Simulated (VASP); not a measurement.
Level of theory: LDA (Ceperley-Alder, Perdew-Zunger), VASP's LDA PAW potentials (set 64) (plane waves; VASP).

VASP ran on this input.

File KPOINTS:
```
Automatic mesh
0
Gamma
7 7 7
0 0 0
```

**POSCAR**
```
SrTe
1
    0.0000000000     3.2673162295     3.2673162295
    3.2673162295     0.0000000000     3.2673162295
    3.2673162295     3.2673162295     0.0000000000
Sr Te
1 1
Direct
  0.0000000000   0.0000000000   0.0000000000
  0.5000000000   0.5000000000   0.5000000000
```

INCAR:
```
SYSTEM  =  SrTe
PREC  =  Accurate; ENCUT  =  400; LREAL  =  .FALSE.
LASPH  =  .TRUE.
EDIFF  =  1E-8; NELM  =  100; ALGO  =  Normal
LMAXMIX  =  4
ISMEAR  =  0; SIGMA  =  0.01
LWAVE  =  .FALSE.; LCHARG  =  .FALSE.
LEPSILON  =  .TRUE.
```

POTCAR, in this order: Sr_sv Te (LDA.64 set). Program: vasp_std.

Output

OSZICAR:
```
...
RMM:   1    -0.118395909523E+01   -0.11840E+01   -0.46668E+00  1122   0.435E+00
RMM:   2    -0.125004852145E+01   -0.66089E-01   -0.15961E-01  1063   0.115E+00
RMM:   3    -0.125648730221E+01   -0.64388E-02   -0.33613E-02  1107   0.444E-01
RMM:   4    -0.125764993468E+01   -0.11626E-02   -0.53543E-03  1139   0.170E-01
RMM:   5    -0.125777591685E+01   -0.12598E-03   -0.10393E-03  1163   0.738E-02
RMM:   6    -0.125780419817E+01   -0.28281E-04   -0.29018E-04  1172   0.329E-02
RMM:   7    -0.125780904312E+01   -0.48450E-05   -0.41242E-04  1153   0.162E-02
RMM:   8    -0.125781037052E+01   -0.13274E-05   -0.26890E-04  1171   0.795E-03
RMM:   9    -0.125781065492E+01   -0.28439E-06   -0.24831E-04  1160   0.411E-03
RMM:  10    -0.125781075386E+01   -0.98936E-07   -0.98112E-05  1143   0.213E-03
RMM:  11    -0.125781079095E+01   -0.37099E-07   -0.61571E-05  1099   0.122E-03
RMM:  12    -0.125781079751E+01   -0.65534E-08   -0.30868E-05   998   0.711E-04
RMM:  13    -0.125781080678E+01   -0.92718E-08   -0.18038E-05   877   0.476E-04
RMM:  14    -0.125781080858E+01   -0.17977E-08   -0.10369E-05   810   0.344E-04
RMM:  15    -0.125781080748E+01    0.10938E-08   -0.67093E-06   756   0.283E-04
RMM:  16    -0.125781080842E+01   -0.93683E-09   -0.33967E-06   728   0.251E-04
RMM:  17    -0.125781080836E+01    0.62146E-10   -0.33832E-06   702   0.236E-04
RMM:  18    -0.125781080870E+01   -0.34201E-09   -0.15464E-06   676   0.229E-04
RMM:  19    -0.125781080879E+01   -0.95151E-10   -0.16823E-06   658   0.226E-04
RMM:  20    -0.125781080841E+01    0.38647E-09   -0.68219E-07   662   0.225E-04
 Linear response to external field (no local field effect), progress :
  Direction:   3
       N       E                     dE             d eps       ncg     rms          rms(c)
RMM:   1    -0.737902286258E+00   -0.73790E+00   -0.19382E+00  1041   0.438E+00
RMM:   2    -0.779527623748E+00   -0.41625E-01   -0.16287E-01  1011   0.117E+00
RMM:   3    -0.785416601335E+00   -0.58890E-02   -0.30841E-02  1040   0.440E-01
RMM:   4    -0.786808777618E+00   -0.13922E-02   -0.63707E-03  1074   0.184E-01
RMM:   5    -0.787044016579E+00   -0.23524E-03   -0.14707E-03  1098   0.825E-02
RMM:   6    -0.787098260410E+00   -0.54244E-04   -0.34347E-04  1082   0.371E-02
RMM:   7    -0.787109643903E+00   -0.11383E-04   -0.42581E-04  1038   0.181E-02
RMM:   8    -0.787112239878E+00   -0.25960E-05   -0.71063E-05  1031   0.899E-03
RMM:   9    -0.787112873181E+00   -0.63330E-06   -0.12936E-04  1034   0.491E-03
RMM:  10    -0.787113060224E+00   -0.18704E-06   -0.46033E-05  1014   0.266E-03
RMM:  11    -0.787113110868E+00   -0.50644E-07   -0.21139E-05   981   0.172E-03
RMM:  12    -0.787113126778E+00   -0.15910E-07   -0.11869E-05   885   0.113E-03
RMM:  13    -0.787113135062E+00   -0.82833E-08   -0.54195E-06   795   0.862E-04
RMM:  14    -0.787113136247E+00   -0.11851E-08   -0.34695E-06   741   0.687E-04
RMM:  15    -0.787113138124E+00   -0.18775E-08   -0.12843E-06   693   0.607E-04
RMM:  16    -0.787113137654E+00    0.47016E-09   -0.73252E-07   684   0.559E-04
RMM:  17    -0.787113138032E+00   -0.37816E-09   -0.81937E-07   662   0.540E-04
RMM:  18    -0.787113142527E+00   -0.44950E-08   -0.17127E-07   639   0.531E-04
RMM:  19    -0.787113142553E+00   -0.25430E-10   -0.25152E-07   624   0.527E-04
 Linear response to external field, progress :
  Direction:   1
       N       E                     dE             d eps       ncg     rms          rms(c)
RMM:   1    -0.111920617478E+01   -0.11192E+01   -0.40345E+00  2135   0.461E+00
RMM:   2    -0.118568014463E+01   -0.66474E-01   -0.18734E-01  2050   0.125E+00    0.344E+00
RMM:   3    -0.110514759944E+01    0.80533E-01   -0.13576E-01  1753   0.169E+00    0.180E+00
RMM:   4    -0.113434514500E+01   -0.29198E-01   -0.12850E-01  1807   0.167E+00    0.267E-01
RMM:   5    -0.115447086651E+01   -0.20126E-01   -0.15563E-02  2050   0.548E-01    0.833E-02
RMM:   6    -0.115464580131E+01   -0.17493E-03   -0.38473E-03  2197   0.209E-01    0.909E-02
RMM:   7    -0.115485435261E+01   -0.20855E-03   -0.68886E-04  2249   0.842E-02    0.867E-02
RMM:   8    -0.115509565550E+01   -0.24130E-03   -0.94958E-04  2266   0.395E-02    0.756E-02
RMM:   9    -0.115524872317E+01   -0.15307E-03   -0.26332E-04  1963   0.444E-02    0.744E-02
RMM:  10    -0.115525781335E+01   -0.90902E-05   -0.10841E-04  2083   0.175E-02    0.448E-02
RMM:  11    -0.115528859717E+01   -0.30784E-04   -0.14359E-04  2182   0.101E-02    0.258E-02
RMM:  12    -0.115533866503E+01   -0.50068E-04   -0.29154E-05  2042   0.106E-02    0.475E-03
RMM:  13    -0.115533106435E+01    0.76007E-05   -0.46790E-05  2245   0.422E-03    0.171E-03
RMM:  14    -0.115533646913E+01   -0.54048E-05   -0.99607E-06  2349   0.205E-03    0.261E-03
RMM:  15    -0.115533362267E+01    0.28465E-05   -0.19396E-05  2166   0.139E-03    0.870E-04
RMM:  16    -0.115533449567E+01   -0.87300E-06   -0.22670E-06  2261   0.793E-04    0.610E-04
RMM:  17    -0.115533376630E+01    0.72938E-06   -0.83207E-06  2207   0.535E-04    0.425E-04
RMM:  18    -0.115533373281E+01    0.33486E-07   -0.29133E-07  2005   0.430E-04    0.209E-04
RMM:  19    -0.115533362367E+01    0.10914E-06   -0.25966E-06  1837   0.377E-04    0.637E-05
RMM:  20    -0.115533356427E+01    0.59397E-07    0.23330E-07  1539   0.340E-04    0.295E-05
RMM:  21    -0.115533357744E+01   -0.13170E-07   -0.61086E-07  1409   0.327E-04    0.152E-05
RMM:  22    -0.115533354933E+01    0.28105E-07    0.85734E-07  1395   0.324E-04    0.431E-06
 Linear response to external field, progress :
  Direction:   2
       N       E                     dE             d eps       ncg     rms          rms(c)
RMM:   1    -0.111883596770E+01   -0.11188E+01   -0.40308E+00  2142   0.462E+00
RMM:   2    -0.118566330796E+01   -0.66827E-01   -0.18752E-01  2060   0.126E+00    0.344E+00
RMM:   3    -0.110518004621E+01    0.80483E-01   -0.13620E-01  1761   0.170E+00    0.180E+00
RMM:   4    -0.113420337919E+01   -0.29023E-01   -0.12706E-01  1814   0.167E+00    0.267E-01
RMM:   5    -0.115451758063E+01   -0.20314E-01   -0.15583E-02  2061   0.550E-01    0.836E-02
RMM:   6    -0.115466162085E+01   -0.14404E-03   -0.39255E-03  2210   0.212E-01    0.906E-02
RMM:   7    -0.115486469658E+01   -0.20308E-03   -0.13071E-03  2260   0.855E-02    0.870E-02
RMM:   8    -0.115512863491E+01   -0.26394E-03   -0.83295E-04  2276   0.403E-02    0.749E-02
RMM:   9    -0.115523927928E+01   -0.11064E-03   -0.34725E-04  1961   0.453E-02    0.768E-02
 Linear response to external field, progress :
  Direction:   3
       N       E                     dE             d eps       ncg     rms          rms(c)
RMM:   1    -0.111860485407E+01   -0.11186E+01   -0.40285E+00  2135   0.462E+00
RMM:   2    -0.118565286355E+01   -0.67048E-01   -0.18684E-01  2056   0.126E+00    0.344E+00
RMM:   3    -0.110518358129E+01    0.80469E-01   -0.13595E-01  1755   0.169E+00    0.180E+00
RMM:   4    -0.113431477220E+01   -0.29131E-01   -0.12820E-01  1810   0.167E+00    0.267E-01
RMM:   5    -0.115451592264E+01   -0.20201E-01   -0.15598E-02  2057   0.551E-01    0.835E-02
RMM:   6    -0.115466358836E+01   -0.14767E-03   -0.38977E-03  2204   0.212E-01    0.909E-02
RMM:   7    -0.115486297814E+01   -0.19939E-03   -0.17172E-03  2259   0.856E-02    0.876E-02
RMM:   8    -0.115510861575E+01   -0.24564E-03   -0.12142E-03  2277   0.399E-02    0.766E-02
```

**OUTCAR**
```
------------------------ aborting loop because EDIFF is reached ----------------------------------------

 HEAD OF MICROSCOPIC STATIC DIELECTRIC TENSOR (INDEPENDENT PARTICLE, excluding Hartree and local field effects)
 ------------------------------------------------------
           7.196754    -0.000000     0.000000
          -0.000000     7.196754    -0.000000
          -0.000000    -0.000000     7.196754
 ------------------------------------------------------

 MACROSCOPIC STATIC DIELECTRIC TENSOR (including local field effects in DFT)
 ------------------------------------------------------
           6.524439    -0.000000    -0.000000
           0.000000     6.524439     0.000000
          -0.000000     0.000000     6.524439
 ------------------------------------------------------

 PIEZOELECTRIC TENSOR (including local field effects)  for field in x, y, z        (e  Angst)
          XX          YY          ZZ          XY          YZ          ZX
  --------------------------------------------------------------------------------
  x     0.00000     0.00000     0.00000     0.00000     0.00000     0.00000
  y     0.00000     0.00000     0.00000     0.00000     0.00000     0.00000
  z     0.00000     0.00000     0.00000     0.00000     0.00000     0.00000

 PIEZOELECTRIC TENSOR (including local field effects)  for field in x, y, z        (C/m^2)
          XX          YY          ZZ          XY          YZ          ZX
  --------------------------------------------------------------------------------
  x     0.00000     0.00000     0.00000     0.00000     0.00000     0.00000
  y     0.00000     0.00000     0.00000     0.00000     0.00000     0.00000
  z     0.00000     0.00000     0.00000     0.00000     0.00000     0.00000

 BORN EFFECTIVE CHARGES (including local field effects) (in |e|, cummulative output)
 ---------------------------------------------------------------------------------
 ion    1
    1     2.40657     0.00000     0.00000
    2     0.00000     2.40657     0.00000
    3     0.00000     0.00000     2.40657
 ion    2
    1    -2.40657     0.00000     0.00000
    2     0.00000    -2.40657     0.00000
    3     0.00000     0.00000    -2.40657
```
(Selected blocks of OUTCAR.)

**OUTCAR**
```
 val. band max:        3.1258492825   @ k =   0.0000   0.0000   0.0000

 cond. band min:       4.5955008919   @ k =   0.4286   0.4286   0.0000


 Fermi energy:         3.1886402140

 k-point     1 :       0.0000    0.0000    0.0000
  band No.  band energies     occupation
      1     -31.2402      2.00000
      2     -13.3492      2.00000
      3     -13.3492      2.00000
      4     -13.3492      2.00000
      5      -7.1032      2.00000
      6       3.1258      2.00000
      7       3.1258      2.00000
      8       3.1258      2.00000
      9       6.0226      0.00000
     10       6.2054      0.00000
     11       6.2054      0.00000
     12       6.2054      0.00000

 k-point     2 :       0.1429    0.0000    0.0000
  band No.  band energies     occupation
      1     -31.2391      2.00000
      2     -13.3842      2.00000
      3     -13.3505      2.00000
      4     -13.3505      2.00000
      5      -6.9711      2.00000
      6       2.2149      2.00000
      7       2.7937      2.00000
      8       2.7937      2.00000
      9       6.1383      0.00000
     10       6.4921      0.00000
     11       6.4921      0.00000
     12       7.1560      0.00000

 k-point     3 :       0.2857    0.0000    0.0000
  band No.  band energies     occupation
      1     -31.2364      2.00000
      2     -13.4598      2.00000
      3     -13.3535      2.00000
      4     -13.3535      2.00000
      5      -6.6557      2.00000
      6       0.9277      2.00000
      7       2.2467      2.00000
      8       2.2467      2.00000
      9       6.2929      0.00000
     10       7.2045      0.00000
     11       7.2045      0.00000
     12       8.7285      0.00000

 k-point     4 :       0.4286    0.0000    0.0000
  band No.  band energies     occupation
      1     -31.2342      2.00000
      2     -13.5180      2.00000
      3     -13.3558      2.00000
      4     -13.3558      2.00000
      5      -6.3776      2.00000
      6       0.1321      2.00000
...
```

The dielectric response may not be converged in the k-mesh; for small gaps it tends to come out too large. Unless said otherwise, spin-orbit coupling is left out, though it shifts the bands of the heavy elements here.

The compound is SrTe in the rock salt structure. It was relaxed first, which changed the volume by -6 %.
